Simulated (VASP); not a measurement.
The cell holds one PtSe2 (1T layered) monolayer, with vacuum along c. Ionisation potential and electron affinity count from the cell's own band edges, surface states included.

Given:

```
CELL_PARAMETERS angstrom
      3.68060     0.00000     0.00000
     -1.84030     3.18750     0.00000
      0.00000     0.00000    18.04095
ATOMIC_POSITIONS crystal
  Se 0.66667 0.33333 0.42842
  Se 0.33333 0.66667 0.57158
  Pt 0.00000 0.00000 0.50000
```

The numbers are results of LDA (Ceperley-Alder, Perdew-Zunger), VASP's LDA PAW potentials (set 64) (plane waves; VASP), not measurements. Settings: 400 eV cut-off, 12×12×1 Γ-centred mesh, Gaussian smearing of 0.050 eV, potentials Se Pt.

### Question
Predict its energy to cut it from the bulk, per area, ionisation potential, electron affinity.

### Answer

```
Property                                        Value
----------------------------------------  -----------
energy to cut it from the bulk, per area  23.9 meV/Å²
ionisation potential                          5.92 eV
electron affinity                             4.55 eV
```

The cell is a sheet with vacuum, built from PtSe2 (1T layered).
